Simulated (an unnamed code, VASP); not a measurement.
# Cross-check of Ni8Se (Ni(100)-(2x1)-Se, hollow site) between VASP and the unnamed code

Aim: how closely do two programs agree when they are given the same cell, functional and k mesh? The cell is taken from a series of runs on this material, whose earlier steps may have relaxed, scaled, displaced or heated it; both programs get it as it stands.

Main program and level: unnamed code; plane waves, with VASP 6.6.1 beside it; PBE with D3(BJ).

## 1. Starting point

The cell holds 9 atoms: 8 Ni and 1 Se. Its edges and angles: a = 4.978 Å, b = 2.489 Å, c = 24.039 Å, α = 90.0°, β = 90.0°, γ = 90.0°. Vacuum lies along c.

As a file:

```cif
data_structure
_symmetry_space_group_name_H-M 'P 1'
_symmetry_Int_Tables_number 1
_cell_length_a 4.9780
_cell_length_b 2.4890
_cell_length_c 24.0390
_cell_angle_alpha 90.000
_cell_angle_beta 90.000
_cell_angle_gamma 90.000
_cell_volume 297.85
loop_
_atom_site_label
_atom_site_type_symbol
_atom_site_fract_x
_atom_site_fract_y
_atom_site_fract_z
_atom_site_occupancy
Ni1 Ni 0.25000 0.50000 0.35359 1
Ni2 Ni 0.75000 0.50000 0.35359 1
Ni3 Ni 0.00000 0.00000 0.42681 1
Ni4 Ni 0.50000 0.00000 0.42681 1
Ni5 Ni 0.25000 0.50000 0.49808 1
Ni6 Ni 0.75000 0.50000 0.49932 1
Ni7 Ni 0.99324 0.00000 0.57136 1
Ni8 Ni 0.50676 0.00000 0.57136 1
Se9 Se 0.25000 0.50000 0.63800 1
```

## 2. The unnamed code: single point, PBE with D3(BJ)

The unnamed code runs on its default PAW (the set named soft_2) files.

A single point takes one fixed geometry, so differences don't come from the geometry; what else differs is listed under the comparison.

input.yaml

```yaml
crystal:
  lattice:
    - [4.9780317396, 0.0, 0.0]
    - [0.0, 2.4890158698, 0.0]
    - [0.0, 0.0, 24.0390179078]
  atoms:
    - { symbol: Ni, position: [0.25, 0.5, 0.3535918161], spin: 0.7 }
    - { symbol: Ni, position: [0.75, 0.5, 0.3535918161], spin: 0.7 }
    - { symbol: Ni, position: [0.0, 0.0, 0.4268061216], spin: 0.7 }
    - { symbol: Ni, position: [0.5, 0.0, 0.4268061216], spin: 0.7 }
    - { symbol: Ni, position: [0.25, 0.5, 0.4980824861], spin: 0.7 }
    - { symbol: Ni, position: [0.75, 0.5, 0.4993211649], spin: 0.7 }
    - { symbol: Ni, position: [-0.0067588745, 0.0, 0.5713565569], spin: 0.7 }
    - { symbol: Ni, position: [0.5067588745, 0.0, 0.5713565569], spin: 0.7 }
    - { symbol: Se, position: [0.25, 0.5, 0.6379966402] }
magnetization:
  spin_polarized: true
kpoints:
  mp_grid: { grid: [12, 24, 1] }
hamiltonian:
  xc: pbe
  dispersion: d3bj
scf:
  occupations: { method: fermi_dirac, width: 0.05 }
  convergence: { dr2_threshold: 1.0e-09 }
  n_extra_bands: 20
efield:
  axis: 3
  dipole_correction: true
  ramp_position: 0.97
  ramp_width: 0.06
output:
  band_densities:
    - { e_range: [-0.2, 0] }
    - { e_range: [-0.7, 0] }
    - { e_range: [-1.5, 0] }
    - { e_range: [0, 0.2] }
    - { e_range: [0, 0.7] }
    - { e_range: [0, 1.5] }
    - { e_range: [-2.0, -1.8] }
    - { e_range: [-1.8, -1.6] }
    - { e_range: [-1.6, -1.4] }
    - { e_range: [-1.4, -1.2] }
    - { e_range: [-1.2, -1.0] }
    - { e_range: [-1.0, -0.8] }
    - { e_range: [-0.8, -0.6] }
    - { e_range: [-0.6, -0.4] }
    - { e_range: [-0.4, -0.2] }
    - { e_range: [0.2, 0.4] }
    - { e_range: [0.4, 0.6] }
    - { e_range: [0.6, 0.8] }
    - { e_range: [0.8, 1.0] }
    - { e_range: [1.0, 1.2] }
    - { e_range: [1.2, 1.4] }
    - { e_range: [1.4, 1.6] }
    - { e_range: [1.6, 1.8] }
    - { e_range: [1.8, 2.0] }
  band_residual_tolerance: 0.0001
  dos: { projected: true, e_range: [-5, 4] }
  write_potential: true
  write_density: true
  volumetric_format: npy
```

Launch:

```bash
dft run input.yaml --threads 4 --pin off --max-ram 6144MiB --backend cpu --events-out ev --progress --plain --runs-dir out
```

Numbers of over 12 decimals in the logs are rounded to 6 here.

What it wrote:

```text
scf.n_extra_bands = 20 over 80 filled bands (N_el = 160.0): the run solves 100 bands
Engine: dft, aarch64-unknown-linux-gnu
Pseudopotentials: kind: paw
Pseudopotential: Ni, paw, valence charge 18, recommended cutoff 420 eV (normal), Ni.paw
Pseudopotential: Se, paw, valence charge 16, recommended cutoff 420 eV (normal), Se.paw
Functional definition: PBE
  parameter kappa = 0.804
  parameter beta = 0.066725
  exchange = pbe_x(kappa = kappa, mu = beta*pi^2/3)
  correlation = pbe_c(beta = beta)
Crystal: 9 atoms, lattice volume = 297.853 Å³
Basis set: ecut = 420 eV, 5829 PW (Γ)
Bands: 100, of which v1, the nominal top of the filled ones, is band 80 counted from 1 (79 counted from 0)
Symmetry: 4 space group operations
k-points: 91 of 288
Non-local potential: Ni, projectors of the file, l = 0: 3, l = 1: 2, l = 2: 3, l = 3: 1
Non-local potential: Se, projectors of the file, l = 0: 2, l = 1: 2, l = 2: 3, l = 3: 1
PAW form: soft (Blöchl's): semilocal exchange-correlation on the pseudo side does not see the compensation charge
PAW one-centre angular grid: Ni, 590 points (default); XC on 64 Gauss nodes
PAW one-centre angular grid: Se, 590 points (default); XC on 64 Gauss nodes
Initial density: superposition of atomic densities (neutral atoms: chi_scale 0, normalization atom)
Starting moments: Σ|m| = 5.6 μB on 8 of 9 sites
Initial wavefunctions: pseudopotential atomic-orbital guess
Functional: x = pbe(κ = 0.804, μ = 0.219515), c = pbe(β = 0.066725)
SCF iter   1: F=—  HF=-52179.380295 eV  |F-HF|=—  |Δ(HF+E_count)|=         —  Δρ=2.38e-2 (↑2.08e-2 ↓2.38e-2)  dr2=1.74e1  dr2_m=7.51e-1  M=5.652 μB ∫|m|=5.953 μB  β_m=1.00  ethr=3.10e-3  p=0.000 e·Å  D=3.16e-7 V/Å  ΔV_dip=-0.00 eV  dr2_dipole=2.12e0  V_vac-E_F(+/−)=6.88/6.88 eV  ⟨swp⟩=10.0  Hψ=92164  notcnv=0  defer=831
Mixer restart at iter 1: flushing history
efield: sawtooth ramp at fractional position 0.9700 (set: `efield.ramp_position`, or a place that a band, a saddle search or an elastic batch's reference lends), width 0.0600; the density the first Hamiltonian is built on has a dipole p = 0.000 e·Å; the dipole correction subtracts the counter field D = 3.16e-7 V/Å, which shifts the + side's vacuum level by -0.00 eV against the − side's; the planar-averaged density in the ramp window peaks in size at 1.9e-5 e/Å³
preconditioner: auto → LDOS  [metal: Δε(μ)=0.002 eV  Ē_g=7.678 eV  σ=0.050 eV  W_gap=0.01  n_scr=52 (ndim 8)  ℏωp=20.0 eV  f_vac=0.600  D(μ)=15.18/eV (n_scr^D=152)]
spin=Collinear: LDOS preconditioning applied to the charge; magnetization (m = ρ↑ − ρ↓) channel mixes plain (no charge-response kernel on spin).
SCF iter   2: F=—  HF=-52180.416184 eV  |F-HF|=—  |Δ(HF+E_count)|=    1.04e0  Δρ=1.65e-2 (↑1.46e-2 ↓1.65e-2)  dr2=5.50e0  dr2_m=2.23e-2  M=5.274 μB ∫|m|=5.821 μB  β_m=0.32  ethr=3.10e-3  p=0.025 e·Å  D=1.55e-2 V/Å  ΔV_dip=-0.37 eV  dr2_dipole=9.27e-1  V_vac-E_F(+/−)=5.75/6.12 eV  ⟨swp⟩=2.5  Hψ=29818  notcnv=0  defer=1630
density mixer auto → msr1: a metal under ldos (density of states about μ 3.28 of a free-electron gas's, 52 screened modes)
SCF iter   3: F=—  HF=-52184.088872 eV  |F-HF|=—  |Δ(HF+E_count)|=    3.67e0  Δρ=8.86e-3 (↑5.69e-3 ↓8.86e-3)  dr2=1.32e0  dr2_m=3.44e-2  M=5.293 μB ∫|m|=5.898 μB  β_m=0.42  ethr=3.10e-3  p=0.043 e·Å  D=2.63e-2 V/Å  ΔV_dip=-0.63 eV  dr2_dipole=3.09e-1  V_vac-E_F(+/−)=5.03/5.67 eV  ⟨swp⟩=2.4  Hψ=23587  notcnv=0  defer=1672
SCF iter   4: F=—  HF=-52187.020360 eV  |F-HF|=—  |Δ(HF+E_count)|=    2.93e0  Δρ=6.59e-3 (↑2.59e-3 ↓6.59e-3)  dr2=1.19e-1  dr2_m=3.87e-2  M=5.153 μB ∫|m|=5.829 μB  β_m=0.67  ethr=8.25e-4  p=0.062 e·Å  D=3.77e-2 V/Å  ΔV_dip=-0.91 eV  dr2_dipole=2.88e-3  V_vac-E_F(+/−)=4.33/5.24 eV  ⟨swp⟩=3.2  Hψ=28626  notcnv=0  defer=1636
SCF iter   5: F=—  HF=-52187.880161 eV  |F-HF|=—  |Δ(HF+E_count)|=   8.60e-1  Δρ=7.74e-3 (↑2.10e-3 ↓7.74e-3)  dr2=1.61e-1  dr2_m=3.08e-2  M=4.827 μB ∫|m|=5.492 μB  β_m=0.67  ethr=7.42e-5  p=0.053 e·Å  D=3.21e-2 V/Å  ΔV_dip=-0.77 eV  dr2_dipole=2.01e-3  V_vac-E_F(+/−)=4.31/5.08 eV  ⟨swp⟩=2.8  Hψ=34796  notcnv=0  defer=1699
SCF iter   6: F=—  HF=-52187.884632 eV  |F-HF|=—  |Δ(HF+E_count)|=   4.47e-3  Δρ=1.79e-3 (↑1.78e-3 ↓1.79e-3)  dr2=1.47e-2  dr2_m=3.72e-3  M=4.822 μB ∫|m|=5.482 μB  β_m=0.70  ethr=7.42e-5  p=0.050 e·Å  D=3.03e-2 V/Å  ΔV_dip=-0.73 eV  dr2_dipole=2.07e-5  V_vac-E_F(+/−)=4.26/4.99 eV  ⟨swp⟩=2.2  Hψ=29569  notcnv=0  defer=1748
SCF iter   7: F=—  HF=-52187.885541 eV  |F-HF|=—  |Δ(HF+E_count)|=   9.08e-4  Δρ=1.53e-3 (↑8.98e-4 ↓1.53e-3)  dr2=1.01e-2  dr2_m=3.47e-4  M=4.771 μB ∫|m|=5.429 μB  β_m=0.62  ethr=9.22e-6  p=0.045 e·Å  D=2.75e-2 V/Å  ΔV_dip=-0.66 eV  dr2_dipole=1.87e-5  V_vac-E_F(+/−)=4.24/4.90 eV  ⟨swp⟩=3.3  Hψ=40171  notcnv=0  defer=1746
[...]
SCF converged after 18 iterations
Magnetization: 4.7724 μB (82.3862 up, 77.6138 down)
Absolute magnetization: 5.4344 μB (∫|ρ↑−ρ↓|, with the PAW one-centre terms)
Spin contamination: 0.0756 ħ² per cell (⟨S²⟩ above its minimum at these occupations)
Per-site moments (μB) at R_I (Å): [(0.777923, 1.026719), (0.761497, 1.026719), (0.700659, 1.013222), (0.700659, 1.013222), (0.730122, 1.013222), (0.593934, 1.011562), (0.377373, 0.989034), (0.377373, 0.989034), (0.023884, 0.989034)]
Free energy (F): -52187.884061 eV
Harris-Foulkes:  -52187.884061 eV  (|F-HF|=5.82e-11)
Internal energy: -52187.773961 eV  (E = F + TS)
E sigma→0 (E₀):  -52187.829011 eV
Entropy (-TS):   -0.110099 eV (-12.233 meV/atom)
Fermi energy:    3.203488 eV
Dipole field:    D = 0.027151 V/Å  (p = 0.044692 e·Å, saw-weighted, corrected)
Work function:   Φ+ = 4.2534 eV   Φ− = 4.9061 eV
Levels:          The Fermi level and band energies are counted from a zero that moves with the ramp; work functions are not
--- Per-component energies (eV) ---
  E_band       = -4894.290951
  E_kinetic    = 2377.470937
  E_local      = -371592.259224  (includes V_loc(G=0)·N_el)
  E_nonlocal   = 4505.335272
  E_hartree    = 182393.714051
  E_xc         = -779.170860
  E_vxc        = -968.223907  (∫ρ·V_xc dr)
  E_paw        = -14961.908834  (= ΣΔE_a)
  E_vpaw       = -4006.124480  (= ΣTr[D̂ρ^β])
  E_aug_tail   = 0.003696  (compensation charges beyond the density's cutoff)
  E_efield     = 0.000607  (sawtooth field / dipole correction)
  E_vefield    = 2.073903  (∫n·V_field dr)
  E_ewald      = 145872.188798
  E_disp       = -3.148405  (pairwise vdW)
  E_smearing   = -0.110099  (= −TS)
  E_closure    = -0.000000  (closes the sum)
  Σ components = -52187.884061   (vs F -52187.884061, Δ=0.00e0)
--- Band table (eV; the first three rows and the last of 182) ---
  k-point 0 ↑: bands = [... 76 lower, 2.4764, 2.4767, 2.5578, 2.5823, 2.6097, 2.6724, 2.6911, 3.3628, ... 16 higher]
  k-point 1 ↑: bands = [... 76 lower, 2.4696, 2.5287, 2.5429, 2.5811, 2.6385, 2.6655, 2.7403, 3.4800, ... 16 higher]
  k-point 2 ↑: bands = [... 76 lower, 2.4065, 2.4904, 2.4937, 2.5997, 2.6642, 2.8150, 2.8290, 3.7596, ... 16 higher]
  k-point 90 ↓: bands = [... 76 lower, 3.3574, 3.4532, 3.4851, 3.7261, 4.0715, 5.3929, 5.3980, 5.7111, ... 16 higher]
--- Band densities, each state counted as filled ---
  window                                       electrons  max residual (eV)  cut levels
  e_range: [-0.2, 0]                 0.600694 + 2.083333             4.5e-6           0
  e_range: [-0.7, 0]                 4.909722 + 7.899306             4.5e-6           0
  e_range: [-1.5, 0]               15.475694 + 16.305556             4.5e-6           0
  e_range: [0, 0.2]                  0.368056 + 2.434028             9.5e-6           0
  e_range: [0, 0.7]                  1.208333 + 5.395833             4.6e-5           0
  e_range: [0, 1.5]                  2.243056 + 6.677083             4.7e-5           0
  e_range: [-2, -1.8]                2.000000 + 1.736111             2.9e-6           0
  e_range: [-1.8, -1.6]              2.086806 + 2.375000             2.8e-6           0
  e_range: [-1.6, -1.4]              1.954861 + 2.430556             2.8e-6           0
  e_range: [-1.4, -1.2]              2.746528 + 1.628472             2.8e-6           0
  e_range: [-1.2, -1]                2.468750 + 2.218750             2.7e-6           0
  e_range: [-1, -0.8]                2.722222 + 2.322917             2.9e-6           0
  e_range: [-0.8, -0.6]              3.479167 + 2.184028             2.9e-6           0
  e_range: [-0.6, -0.4]              1.805556 + 2.312500             2.9e-6           0
  e_range: [-0.4, -0.2]              0.565972 + 2.482639             2.9e-6           0
  e_range: [0.2, 0.4]                0.385417 + 2.027778             9.8e-6           0
  e_range: [0.4, 0.6]                0.302083 + 0.677083             4.6e-5           0
  e_range: [0.6, 0.8]                0.284722 + 0.451389             4.1e-5           0
  e_range: [0.8, 1]                  0.250000 + 0.430556             4.1e-5           0
  e_range: [1, 1.2]                  0.225694 + 0.250000             4.7e-5           0
  e_range: [1.2, 1.4]                0.270833 + 0.281250             4.5e-5           0
  e_range: [1.4, 1.6]                0.288194 + 0.295139             3.4e-5           0
  e_range: [1.6, 1.8]                0.291667 + 0.340278             3.5e-5           0
  e_range: [1.8, 2]                  0.298611 + 0.270833             3.3e-5           0
```

Elapsed: 8 min, on 4 threads of Arm Neoverse V1, shared host; peak memory 4.9 GiB.

(Part 1 of 2 ends here.)

[Lines on the potential files, build, host, timing and source positions are cut from VASP's logs without a mark.]

[Logs are printed without paths, hosts, clocks, repeated set-up lines and the standing remarks that a program may print on its own settings, such as how far it seeks lower states.]

[Hosts, paths, dates, database ids (printed as entryN), source tags and the programs' standing remarks are cut or masked in the printed files.]

[VASP runs that did not converge can be left out without a line of their own.]
